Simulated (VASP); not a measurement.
# Sn2SeS (P4/mmm) in VASP: single point with HSE06

Aim: the single point of Sn2SeS with HSE06.

Everything below comes from runs of VASP 6.6.1. Logs are shortened: lines on timing, memory, paths and dates and some standing lists are left out, and cuts for length are marked.

## (1) The cell of the first run

The structure is tetragonal, space group P4/mmm (No. 123). The conventional cell has a = 4.174 Å, b = 4.174 Å, c = 5.930 Å, α = 90.00°, β = 90.00°, γ = 90.00°. Within 3.9 Å of S (site symmetry 4/mmm) lie 6 Sn at 2.95 to 2.97 Å. Within 3.9 Å of Sn (site symmetry 4/mmm) lie 4 Se at 2.95 Å and 2 S at 2.97 Å. Sn (site symmetry 4/mmm) has 4 S at 2.95 Å and 2 Se at 2.97 Å within 3.9 Å. Within 3.9 Å of Se (site symmetry 4/mmm) lie 6 Sn at 2.95 to 2.97 Å.

## (2) Single point, HSE06

POSCAR

```
Sn2SeS
1.0
    4.1743298384      0.0000000000      0.0000000000
    0.0000000000      4.1743298384      0.0000000000
    0.0000000000      0.0000000000      5.9301221255
S Sn Se
1 2 1
Direct
    0.0000000000      0.0000000000      0.0000000000
    0.0000000000      0.0000000000      0.5000000000
    0.5000000000      0.5000000000      0.0000000000
    0.5000000000      0.5000000000      0.5000000000
```

INCAR.step1

```
SYSTEM = Sn2SeS
PREC     = Accurate       ! precision mode
ENCUT    = 520            ! plane-wave cutoff, eV
EDIFF    = 1E-5           ! SCF threshold, eV
ISMEAR   = 0              ! smearing method
SIGMA    = 0.01           ! smearing width, eV
LREAL    = .FALSE.        ! projectors in reciprocal space
LASPH    = .TRUE.         ! aspherical terms in the spheres
NELM     = 80             ! most SCF steps
ALGO     = Normal         ! electronic algorithm
ISIF     = 2              ! what is computed and relaxed
LWAVE    = .TRUE.         ! write WAVECAR
NBANDS   = 28             ! bands
GGA      = PE             ! functional
```

INCAR.step2

```
SYSTEM = Sn2SeS
PREC     = Accurate       ! precision mode
ENCUT    = 520            ! plane-wave cutoff, eV
EDIFF    = 1E-7           ! SCF threshold, eV
ISMEAR   = 0              ! smearing method
SIGMA    = 0.01           ! smearing width, eV
LREAL    = .FALSE.        ! projectors in reciprocal space
LASPH    = .TRUE.         ! aspherical terms in the spheres
NELM     = 80             ! most SCF steps
ALGO     = Normal         ! electronic algorithm
ISIF     = 2              ! what is computed and relaxed
LWAVE    = .FALSE.        ! write WAVECAR
LCHARG   = .TRUE.         ! write CHGCAR
GGA      = PE             ! functional
LHFCALC  = .TRUE.         ! exact exchange
HFSCREEN = 0.2079         ! screening, 1/A
PRECFOCK = Normal       
LELF     = .TRUE.         ! ELF
LVHAR    = .TRUE.       
NBANDS   = 28             ! bands
ISTART   = 1
```

KPOINTS

```
Automatic mesh
0
G
  4 4 2
  0 0 0
```

Potentials or basis: VASP PAW PBE potentials, release 64 (S, Sn_d, Se).

Started as:

```bash
> cat potpaw_PBE.64/S/POTCAR potpaw_PBE.64/Sn_d/POTCAR potpaw_PBE.64/Se/POTCAR > POTCAR
> cp INCAR.step1 INCAR
> mpirun -np 1 vasp_std > vasp.out
> cp INCAR.step2 INCAR
> mpirun -np 1 vasp_std > vasp.out
```

OUTCAR:

```text
SYSTEM = Sn2SeS
   PREC = Accurate
   ENCUT = 520
   EDIFF = 1E-7
   ISMEAR = 0
   LREAL = .FALSE.
   LASPH = .TRUE.
   NELM = 80
   ISIF = 2
   GGA = PE
   LHFCALC = .TRUE.
   HFSCREEN = 0.2079
   PRECFOCK = Normal
   ISTART = 1

 ion  position               nearest neighbor table
   1  0.000  0.000  0.000-   3 2.95   3 2.95   3 2.95   3 2.95   2 2.97   2 2.97
   2  0.000  0.000  0.500-   4 2.95   4 2.95   4 2.95   4 2.95   1 2.97   1 2.97
   3  0.500  0.500  0.000-   1 2.95   1 2.95   1 2.95   1 2.95   4 2.97   4 2.97
   4  0.500  0.500  0.500-   2 2.95   2 2.95   2 2.95   2 2.95   3 2.97   3 2.97

  LATTYP: Found a simple tetragonal cell.
 ALAT       =     4.1743298384
 C/A-ratio  =     1.4206165672

  Lattice vectors:

 A1 = (   4.1743298384,   0.0000000000,   0.0000000000)
 A2 = (   0.0000000000,   4.1743298384,   0.0000000000)
 A3 = (   0.0000000000,   0.0000000000,   5.9301221255)

Analysis of symmetry for initial positions (statically):
=====================================================================
 Subroutine PRICEL returns:
 Original cell was already a primitive cell.

 Routine SETGRP: Setting up the symmetry group for a
 simple tetragonal supercell.

 Subroutine GETGRP returns: Found 16 space group operations
 (whereof 16 operations were pure point group operations)
 out of a pool of 16 trial point group operations.

The static configuration has the point symmetry D_4h.

Analysis of symmetry for dynamics (positions and initial velocities):
=====================================================================
 Subroutine PRICEL returns:
 Original cell was already a primitive cell.

 Routine SETGRP: Setting up the symmetry group for a
 simple tetragonal supercell.

 Subroutine GETGRP returns: Found 16 space group operations
 (whereof 16 operations were pure point group operations)
 out of a pool of 16 trial point group operations.

The dynamic configuration has the point symmetry D_4h.

 Subroutine INISYM returns: Found 16 space group operations
 (whereof 16 operations are pure point group operations),
 and found     1 'primitive' translations

----------------------------------------------------------------------------------------

                                     Primitive cell

  volume of cell :     103.3326

  direct lattice vectors                    reciprocal lattice vectors
     4.174329838  0.000000000  0.000000000     0.239559412  0.000000000  0.000000000
     0.000000000  4.174329838  0.000000000     0.000000000  0.239559412  0.000000000
     0.000000000  0.000000000  5.930122125     0.000000000  0.000000000  0.168630591

  length of vectors
     4.174329838  4.174329838  5.930122125     0.239559412  0.239559412  0.168630591

  position of ions in fractional coordinates (direct lattice)
     0.000000000  0.000000000  0.000000000
     0.000000000  0.000000000  0.500000000
     0.500000000  0.500000000  0.000000000
     0.500000000  0.500000000  0.500000000

  ion indices of the primitive-cell ions
   primitive index   ion index
                 1           1
                 2           2
                 3           3
                 4           4

----------------------------------------------------------------------------------------

 KPOINTS: Automatic mesh

Automatic generation of k-mesh.
 Grid dimensions read from file:
 generate k-points for:    4    4    2

 Generating k-lattice:

  Cartesian coordinates                     Fractional coordinates (reciprocal lattice)
     0.059889853  0.000000000  0.000000000     0.250000000  0.000000000  0.000000000
     0.000000000  0.059889853  0.000000000     0.000000000  0.250000000  0.000000000
     0.000000000  0.000000000  0.084315296     0.000000000  0.000000000  0.500000000

  Length of vectors
     0.059889853  0.059889853  0.084315296

  Shift w.r.t. Gamma in fractional coordinates (k-lattice)
     0.000000000  0.000000000  0.000000000

 Subroutine IBZKPT returns following result:
 ===========================================

 Found     12 irreducible k-points:

 Following reciprocal coordinates:
            Coordinates               Weight
  0.000000  0.000000  0.000000      1.000000
  0.250000  0.000000  0.000000      4.000000
  0.500000  0.000000  0.000000      2.000000
  0.250000  0.250000  0.000000      4.000000
  0.500000  0.250000  0.000000      4.000000
  0.500000  0.500000  0.000000      1.000000
  0.000000  0.000000  0.500000      1.000000
  0.250000  0.000000  0.500000      4.000000
  0.500000  0.000000  0.500000      2.000000
  0.250000  0.250000  0.500000      4.000000
  0.500000  0.250000  0.500000      4.000000
  0.500000  0.500000  0.500000      1.000000
   k-points           NKPTS =     12   k-points in BZ     NKDIM =     32   number of bands    NBANDS=     28
   number of dos      NEDOS =    301   number of ions     NIONS =      4
   total plane-waves  NPLWV =  49152
   dimension x,y,z NGX =    32 NGY =   32 NGZ =   48
   dimension x,y,z NGXF=    64 NGYF=   64 NGZF=   96
   ions per type =               1   2   1
   NGX,Y,Z   is equivalent  to a cutoff of  12.74, 12.74, 13.46 a.u.
   NGXF,Y,Z  is equivalent  to a cutoff of  25.49, 25.49, 26.91 a.u.
 SYSTEM =  Sn2SeS
   PREC   = accura    normal or accurate (medium, high low for compatibility)
   ISTART =      1    job   : 0-new  1-cont  2-samecut
   ICHARG =      0    charge: 1-file 2-atom 10-const
   ISPIN  =      1    spin polarized calculation?
   LNONCOLLINEAR =      F non collinear calculations
   LSORBIT =      F    spin-orbit coupling
   LASPH  =      T    aspherical Exc in radial PAW
   ENCUT  =  520.0 eV  38.22 Ry    6.18 a.u.   7.76  7.76 11.03*2*pi/ulx,y,z
   NELM   =     80;   NELMIN=  2; NELMDL=  0     # of ELM steps
   EDIFF  = 0.1E-06   stopping-criterion for ELM
   LREAL  =      F    real-space projection
   EDIFFG = 0.1E-05   stopping-criterion for IOM
   NSW    =      0    number of steps for IOM
   IBRION =     -1    ionic relax: 0-MD 1-quasi-New 2-CG
   NFREE  =      0    steps in history (QN), initial steepest desc. (CG)
   ISIF   =      2    stress and relaxation
   ISYM   =      3    0-nonsym 1-usesym 2-fastsym
   POTIM  = 0.5000    time-step for ionic-motion
   TEBEG  =    0.0;   TEEND  =   0.0 temperature during run
   PSTRESS=    0.0 pullay stress
   NELECT =      40.0000    total number of electrons
   NUPDOWN=      -1.0000    fix difference up-down
   EMIN   =  10.00;   EMAX   =-10.00  energy-range for DOS
   EFERMI =   0.00;   METHOD = LEGACY
   ISMEAR =     0;   SIGMA  =   0.01  broadening in eV -4-tet -1-fermi 0-gaus
   EFERMI_NEDOS =   21; number of points for ismear=-14 and -15
   IALGO  =     38    algorithm
   IMIX   =      1    mixing-type and parameters
     AMIX     =   0.40;   BMIX     =  1.00
     AMIX_MAG =   1.60;   BMIX_MAG =  1.00
  volume/ion in A,a.u.               =      25.83       174.33
  Fermi-wavevector in a.u.,A,eV,Ry     =   1.193115  2.254661 19.368224  1.423524
  Thomas-Fermi vector in A             =   2.329137
   LORBIT       =      0    0 simple, 1 ext, 2 COOP (PROOUT), +10 PAW based schemes
   GGA     = PE    functional components
   LHFCALC =     T    Hartree Fock is set to
   PRECFOCK=normal    Normal, Fast or Accurate (Low or Medium for compatibility)
   ENCUT4O =  -1.0   cutoff for four orbital integrals eV
   NKREDX  =     1    reduce k-point grid by
   NKREDY  =     1    reduce k-point grid by
   NKREDZ  =     1    reduce k-point grid by
   AEXX    =    0.2500 exact exchange contribution
   HFSCREEN=    0.2079 screening length (either q_TF or 0.3 A-1)
   HFSCREENC=   0.2079 screening length for correlation (either q_TF or 0.3 A-1)
   ENCUTFOCK=  -1.0 apply spherical cutoff to Coloumb kernel
   IVDW    =     0    specifies the selected vdW correction
   LEPSILON=     F    determine dielectric tensor
   LRPA    =     F    only Hartree local field effects (RPA)
 non-spin polarized calculation
 Gauss-broadening in eV      SIGMA  =   0.01
  energy-cutoff  :      520.00
  volume of cell :      103.33
 maximum number of plane-waves:      2798
 NGX is ok and might be reduce to    32
  NGX = 24; NGY = 24; NGZ = 36

 number of electron      39.9999985 magnetization

 Free energy of the ion-electron system (eV)
  ---------------------------------------------------
  ext. energy  EPLUGINS =         0.00000000
  ---------------------------------------------------
  free energy    TOTEN  =       -19.71331755 eV

  energy without entropy =      -19.71331755  energy(sigma->0) =      -19.71331755

 E-fermi :   6.3072     XC(G=0):  -8.0890

 val. band max:        6.2135673138   @ k =   0.5000   0.0000   0.5000
 cond. band min:       6.5155523591   @ k =   0.5000   0.0000   0.5000
 fundamental gap:      0.3019850453
 Fermi energy:         6.3072086740

 k-point     1 :       0.0000    0.0000    0.0000
  band No.  band energies     occupation
      1     -18.1604      2.00000
      2     -18.1099      2.00000
      3     -18.1099      2.00000
      4     -18.0836      2.00000
      5     -18.0793      2.00000
      6     -18.0743      2.00000
[... 20 lines left out ...]
     27      12.3593      0.00000
     28      12.4631      0.00000

 k-point     2 :       0.2500    0.0000    0.0000
  band No.  band energies     occupation
      1     -18.1543      2.00000
      2     -18.1117      2.00000
      3     -18.1089      2.00000
      4     -18.0792      2.00000
      5     -18.0775      2.00000
      6     -18.0763      2.00000
[... 20 lines left out ...]
     27      11.9460      0.00000
     28      12.7744      0.00000

 k-point     3 :       0.5000    0.0000    0.0000
  band No.  band energies     occupation
      1     -18.1486      2.00000
      2     -18.1134      2.00000
      3     -18.1078      2.00000
      4     -18.0840      2.00000
      5     -18.0745      2.00000
      6     -18.0703      2.00000
[... 244 lines left out ...]
      3     -18.1112      2.00000
      4     -18.0935      2.00000
      5     -18.0677      2.00000
      6     -18.0649      2.00000
[... 20 lines left out ...]
     27      13.8384      0.00000
     28      13.9060      0.00000

 k-point    12 :       0.5000    0.5000    0.5000
  band No.  band energies     occupation
      1     -18.1392      2.00000
      2     -18.1127      2.00000
      3     -18.1127      2.00000
      4     -18.1010      2.00000
      5     -18.0640      2.00000
      6     -18.0617      2.00000
[... 20 lines left out ...]
     27      14.0336      0.00000
     28      14.0337      0.00000

------------------------ aborting loop because EDIFF is reached ----------------------------------------

  FORCE on cell =-STRESS in cart. coord.  units (eV):
  Direction    XX          YY          ZZ          XY          YZ          ZX
  --------------------------------------------------------------------------------------
  -------------------------------------------------------------------------------------
  Total       -1.6482058     -1.6482058      2.1425571      0.0000000      0.0000000      0.0000000
  in kB      -25.5555288    -25.5555288     33.2204746      0.0000000      0.0000000      0.0000000
  external PRESSURE =      -5.9635276 kB  Pullay stress =       0.0000000 kB

 VOLUME and BASIS-vectors are now :
 -----------------------------------------------------------------------------
  energy-cutoff  :      520.00
  volume of cell :      103.33
      direct lattice vectors                 reciprocal lattice vectors
     4.174329838  0.000000000  0.000000000     0.239559412  0.000000000  0.000000000
     0.000000000  4.174329838  0.000000000     0.000000000  0.239559412  0.000000000
     0.000000000  0.000000000  5.930122125     0.000000000  0.000000000  0.168630591

 POSITION                                       TOTAL-FORCE (eV/Angst)
 -----------------------------------------------------------------------------------
      0.00000      0.00000      0.00000         0.000000      0.000000      0.000000
      0.00000      0.00000      2.96506         0.000000      0.000000      0.000000
      2.08716      2.08716      0.00000         0.000000      0.000000      0.000000
      2.08716      2.08716      2.96506         0.000000      0.000000      0.000000
 -----------------------------------------------------------------------------------
    total drift:                                0.000001     -0.000002      0.000002

  FREE ENERGIE OF THE ION-ELECTRON SYSTEM (eV)
  ---------------------------------------------------
  free  energy   TOTEN  =       -19.7133175525 eV

  energy  without entropy=      -19.7133175525  energy(sigma->0) =      -19.71331755
```

Wall time 31 min (1 thread of Intel Xeon Platinum 8259CL at 2.50GHz (Skylake/Cascade Lake), shared host); peak memory 0.37 GiB.

Results:

```yaml
Free_energy: -19.7133 eV
Pressure: -0.6 GPa
Band_gap_on_the_k_mesh: 0.30 eV
```

Stress tensor (GPa, compression positive):
```
-2.56  0.00  0.00
 0.00 -2.56  0.00
 0.00  0.00  3.32
```

Caveat: the k points lie up to 0.53 Å⁻¹ apart; the PAW data sets were made with another functional, which shifts forces and pressure a little; spin-orbit coupling is left out, which moves the levels of the heavy elements. A k mesh can miss the band edges.
